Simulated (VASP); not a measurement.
Given:

```xyz
36
Lattice="5.5766 0.0000 0.0000 0.0000 5.2406 0.0000 0.0000 0.0000 29.6279" Properties=species:S:1:pos:R:3 pbc="T T T"
Ga     0.8522     0.0585     8.4315
Ga     4.7244     2.6788     8.4315
Ga     3.7329     5.2322     9.9549
Ga     1.8437     2.6119     9.9549
Ga     0.9194     0.0076    11.5931
Ga     4.6572     2.6279    11.5931
Ga     3.7210     5.2391    13.2021
Ga     1.8556     2.6188    13.2021
Ga     0.9271     0.0018    14.8139
Ga     4.6495     2.6221    14.8139
Ga     3.7210     5.2391    16.4258
Ga     1.8556     2.6188    16.4258
Ga     0.9194     0.0076    18.0348
Ga     4.6572     2.6279    18.0348
Ga     3.7329     5.2322    19.6730
Ga     1.8437     2.6119    19.6730
Ga     0.8522     0.0585    21.1964
Ga     4.7244     2.6788    21.1964
N      0.9092     1.9309     8.3546
N      4.6674     4.5512     8.3546
N      3.6965     1.9646     9.9672
N      1.8801     4.5849     9.9672
N      0.9296     1.9757    11.6081
N      4.6470     4.5960    11.6081
N      3.7162     1.9749    13.2023
N      1.8604     4.5952    13.2023
N      0.9298     1.9750    14.8139
N      4.6468     4.5953    14.8139
N      3.7162     1.9749    16.4255
N      1.8604     4.5952    16.4255
N      0.9296     1.9757    18.0198
N      4.6470     4.5960    18.0198
N      3.6965     1.9646    19.6607
N      1.8801     4.5849    19.6607
N      0.9092     1.9309    21.2733
N      4.6674     4.5512    21.2733
```

Calculation: PBE GGA, VASP's PBE PAW potentials (set 64) (plane waves; VASP 6.6.1). Numerical set-up: PREC = Normal, LREAL = Auto, EDIFF = 1E-5, 450 eV cut-off, 4×4×1 Γ-centred mesh, Gaussian smearing of 0.050 eV, potentials Ga_d N.

Task: The ions are relaxed. Give the cell that the relaxation ends in.

Result: 
```xyz
36
Lattice="5.5766 0.0000 0.0000 0.0000 5.2406 0.0000 0.0000 0.0000 29.6279" Properties=species:S:1:pos:R:3 pbc="T T T"
Ga     0.7362     0.1147     8.5780
Ga     4.8404     2.7350     8.5780
Ga     3.7021     5.2219     9.9217
Ga     1.8745     2.6016     9.9217
Ga     0.9235     5.2319    11.6014
Ga     4.6531     2.6116    11.6014
Ga     3.7185     5.2317    13.1965
Ga     1.8581     2.6114    13.1965
Ga     0.9275     5.2358    14.8139
Ga     4.6492     2.6155    14.8139
Ga     3.7185     5.2317    16.4313
Ga     1.8581     2.6114    16.4313
Ga     0.9235     5.2319    18.0265
Ga     4.6531     2.6116    18.0265
Ga     3.7021     5.2219    19.7062
Ga     1.8745     2.6016    19.7062
Ga     0.7362     0.1147    21.0499
Ga     4.8404     2.7350    21.0499
N      0.9436     1.9403     8.3516
N      4.6330     4.5606     8.3516
N      3.7166     1.9536     9.9617
N      1.8600     4.5739     9.9617
N      0.9408     1.9685    11.5834
N      4.6358     4.5888    11.5834
N      3.7192     1.9676    13.2031
N      1.8574     4.5879    13.2031
N      0.9316     1.9694    14.8139
N      4.6450     4.5897    14.8139
N      3.7192     1.9676    16.4248
N      1.8574     4.5879    16.4248
N      0.9408     1.9685    18.0445
N      4.6358     4.5888    18.0445
N      3.7166     1.9536    19.6662
N      1.8600     4.5739    19.6662
N      0.9436     1.9403    21.2763
N      4.6330     4.5606    21.2763
```

Task: How much energy does the relaxation gain?

Result: The energy (σ→0) changes by -14.6 meV/atom, in 21 ionic steps.

The cell is a thin slab with vacuum, built from GaN (wurtzite): (110) face.
